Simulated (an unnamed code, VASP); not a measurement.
# Cross-check of Te2Mo between VASP and the unnamed code, part 2 of 2

One calculation is typed for both programs; each brings its own data sets. How far apart do they land? The cell is taken from a series of runs on this material, whose earlier steps may have relaxed, scaled, displaced or heated it; both programs get it as it stands.

VASP 6.6.1 and the unnamed code.

So far: Starting point; VASP: single point, r2SCAN; the unnamed code: single point, r2SCAN; Differences.

## Step 5: VASP: single point, PBE, spin-orbit coupling

Level of this step: PBE, spin-orbit coupling, no spin polarisation; plane waves and PAW (Mo_sv, Te) (VASP).

A single point takes one fixed geometry, so differences don't come from the geometry; what else differs is listed under the comparison.

File INCAR:

```
SYSTEM = Te2Mo
PREC = Accurate
ENCUT = 400
EDIFF = 1E-06
NELM = 200
ISMEAR = -1
SIGMA = 0.02
LREAL = .FALSE.
ALGO = Normal
GGA = PE
LNONCOLLINEAR = .TRUE.
MAGMOM = 0 0 0 0 0 0 0 0 0
NBANDS = 38
GGA_COMPAT = .FALSE.
LASPH = .TRUE.
LSORBIT = .TRUE.
LMAXMIX = 4
LORBIT = 11
LWAVE = .FALSE.
LCHARG = .FALSE.
ISIF = 2
LDIPOL = .TRUE.
IDIPOL = 3
DIPOL = 0.5 0.5 0.5
LVHAR = .TRUE.
EFERMI = MIDGAP
NELMDL = -8
KPAR = 2
```

File POSCAR:

```
Te2Mo
1.0
    3.5551949043      0.0000000000      0.0000000000
   -1.7775974521      3.0788891025      0.0000000000
    0.0000000000      0.0000000000     30.4000000000
Mo Te
1 2
Direct
    0.3333333333      0.6666666667      0.5000000000
    0.6666666667      0.3333333333      0.5594649961
    0.6666666667      0.3333333333      0.4405350039
```

File KPOINTS:

```
Automatic mesh
0
Gamma
9 9 1
0 0 0
```

Potentials, in the order of the species: Mo_sv and Te (PBE family, release 64).

Launch:

```bash
mpirun -np 2 vasp_ncl
```

Numbers of over 12 decimals in the logs are rounded to 6 here.

What it wrote:

```text
[banner, memory and clock lines left out]
running    2 mpi-ranks, on    1 nodes
[...]
LDA part: xc-table for (Slater+PW92), standard interpolation
 POSCAR, INCAR and KPOINTS ok, starting setup
[...]
entering main loop
       N       E                     dE             d eps       ncg     rms          rms(c)
DAV:   1     0.182954074733E+03    0.18295E+03   -0.10063E+04  1780   0.807E+02
DAV:   2    -0.141820986020E+01   -0.18437E+03   -0.17843E+03  2042   0.209E+02
DAV:   3    -0.183993721302E+02   -0.16981E+02   -0.16676E+02  1874   0.589E+01
DAV:   4    -0.189930532239E+02   -0.59368E+00   -0.58850E+00  1996   0.111E+01
[...]
DAV:  26    -0.183229669245E+02   -0.23576E-05   -0.29838E-08  1086   0.480E-04    0.367E-04
DAV:  27    -0.183229702520E+02   -0.33276E-05   -0.12286E-07  1198   0.806E-04    0.165E-04
DAV:  28    -0.183229711996E+02   -0.94760E-06   -0.10876E-08  1006   0.354E-04
   1 F= -.18322971E+02 E0= -.18322971E+02  d E =-.149220E-11  mag=    -0.0000     0.0000     0.0000
```

OUTCAR, selected parts (step 5):

```text
  Total       -0.0461864     -0.0461864      0.0070431     -0.0000000     -0.0000000      0.0000000
  in kB       -0.2223788     -0.2223788      0.0339114     -0.0000000     -0.0000000      0.0000000
  external PRESSURE =      -0.1369487 kB  Pullay stress =       0.0000000 kB

 POSITION                                       TOTAL-FORCE (eV/Angst)
 -----------------------------------------------------------------------------------
     -0.00000      2.05259     15.20000         0.000000      0.000000      0.000000
      1.77760      1.02630     17.00774        -0.000000     -0.000000      0.032590
      1.77760      1.02630     13.39226        -0.000000     -0.000000     -0.032590
 -----------------------------------------------------------------------------------
    total drift:                                0.000001     -0.000000     -0.000000

  FREE ENERGIE OF THE ION-ELECTRON SYSTEM (eV)
  ---------------------------------------------------
  free  energy   TOTEN  =       -18.3229711996 eV

  energy  without entropy=      -18.3229711996  energy(sigma->0) =      -18.32297120

 magnetization (x)
# of ion       s       p       d       tot
------------------------------------------
    1       -0.000  -0.000   0.000  -0.000
    2       -0.000  -0.000   0.000  -0.000
    3        0.000  -0.000   0.000  -0.000
--------------------------------------------------
tot          0.000  -0.000   0.000  -0.000

 magnetization (y)
# of ion       s       p       d       tot
------------------------------------------
    1        0.000   0.000   0.000   0.000
    2        0.000   0.000   0.000   0.000
    3        0.000   0.000   0.000   0.000
--------------------------------------------------
tot          0.000   0.000   0.000   0.000

 magnetization (z)
# of ion       s       p       d       tot
------------------------------------------
    1        0.000  -0.000   0.000   0.000
    2        0.000   0.000   0.000   0.000
    3        0.000   0.000   0.000   0.000
--------------------------------------------------
tot          0.000   0.000   0.000   0.000

[... 3 further parts left out ...]
[key lines of the parts left out:]
E-fermi :  -1.3798
```

## Step 6: unnamed code: single point, PBE, spin-orbit coupling

The same cell, functional, mesh and smearing now go to the unnamed code, which takes its cutoff from its data sets.

The cell is taken from a series of runs on this material, whose earlier steps may have relaxed, scaled, displaced or heated it; both programs get it as it stands.

File input.yaml:

```yaml
crystal:
  lattice:
    - [3.5551949043, 0.0, 0.0]
    - [-1.7775974521, 3.0788891025, 0.0]
    - [0.0, 0.0, 30.4]
  atoms:
    - { symbol: Mo, position: [0.3333333333, 0.6666666667, 0.5] }
    - { symbol: Te, position: [0.6666666667, 0.3333333333, 0.5594649961] }
    - { symbol: Te, position: [0.6666666667, 0.3333333333, 0.4405350039] }
  periodic: [true, true, false]
kpoints:
  mp_grid: { grid: [9, 9, 1] }
  band_path:
    path:
      - [0, 0, 0]
      - [0.5, 0, 0]
      - [0.3333333333333, 0.3333333333333, 0]
      - [0, 0, 0]
    npoints: 10
hamiltonian:
  xc: pbe
  pseudopotentials: { kind: paw_fr, paw: { folder: "./paw" } }
scf:
  occupations: { method: fermi_dirac, width: 0.02 }
  n_extra_bands: 10
magnetization:
  noncollinear: true
  spin_orbit: true
output:
  eigenvalues: true
  forces: true
  stress: true
```

Launch:

```bash
dft run input.yaml --threads 3 --pin off --max-ram 92160MiB --backend cuda --events-out ev --progress --plain --runs-dir out --devices 1 --max-vram 13GiB
```

What it wrote:

```text
[...]
GPUs: using 1 of 1 available (devices: 1).
[...]
non-collinear run that drives no moment, with spin-orbit: no starting moment large enough to seed its density (crystal.atoms[].spin), no starting occupations that ask for one, no magnetisation constraint and no magnetic field, so the semilocal B_xc is pinned to zero
[...]
k-point 1: bands = [... 42 lower, -5.5977, -5.5977, -5.2812, -5.2812, -2.4958, -2.4958, -2.4372, -2.4372, ... 6 higher]
  k-point 2: bands = [... 42 lower, -5.7838, -5.7838, -5.5022, -5.5022, -3.2690, -3.2690, -2.7510, -2.7510, ... 6 higher]
  k-point 11: bands = [... 42 lower, -6.5933, -6.5649, -4.9547, -4.7366, -3.7931, -3.7585, -3.0008, -2.9338, ... 6 higher]
  ° read free of the cell's end (the report's vacuum.weakly_bound_levels)
[key lines of the parts left out:]
SCF converged after 9 iterations
Magnetization: |M| = 0.0000 μB,  M = (+0.0000, +0.0000, +0.0000) μB
Free energy (F): -18923.546141 eV
Fermi energy:    -4.266486 eV
P = ½ c Tr σ = 0.0657 N/m
```

Run time: 19 s. Hardware: 1 × NVIDIA H100 80GB HBM3 (shared by up to 6 runs) with 3 threads of AMD EPYC 7R13 (Zen 3), shared host; peak memory 1.4 GiB.

## Step 7: Side by side

What differs besides the data sets and the points named for the pairs above, as far as they apply: spin-orbit coupling enters by fully relativistic files in the unnamed code and inside the spheres in VASP; the data sets hold 46 valence electrons in the unnamed code (on its PAW fully relativistic soft_1 files) and 26 in VASP; the cutoff is 420 eV in the unnamed code and 400 eV in VASP. Total energies have different zeros and are not compared.

Both answers:

```
              quantity  unnamed  VASP  difference
gap on the k mesh (eV)   0.943  0.944      -0.001
```

The largest component of a force difference here is 19 meV/Å. A gap on the mesh is an upper bound, since the band edges may lie between its points. Where the cell holds vacuum, a pressure given here is an average over it and none of the material.

## Step 8: Summary of results

```json
{
  "r.m.s. force difference (single point, r2SCAN)": "14 meV/Å",
  "difference in gap on the k mesh (single point, PBE, spin-orbit coupling)": "-9.4e-4 eV",
  "r.m.s. force difference (single point, PBE, spin-orbit coupling)": "8.8 meV/Å"
}
```

What this shows: The r.m.s. force difference is 14 meV/Å (single point, r2SCAN), beyond the 12 meV/Å picked in this series as the mark of a large difference. The data sets hold unlike numbers of valence electrons (46 in the unnamed code and 26 in VASP), so part of the differences may come from the potentials. What causes the difference of the single point, r2SCAN pair stays open here. How closely two codes agree says nothing of how well the functional describes the real material.

[Lines on the potential files, build, host, timing and source positions are cut from VASP's logs without a mark.]

[Logs are printed without paths, hosts, clocks, repeated set-up lines and the standing remarks that a program may print on its own settings, such as how far it seeks lower states.]

[Hosts, paths, dates, database ids (printed as entryN), source tags and the programs' standing remarks are cut or masked in the printed files.]

[VASP runs that did not converge can be left out without a line of their own.]
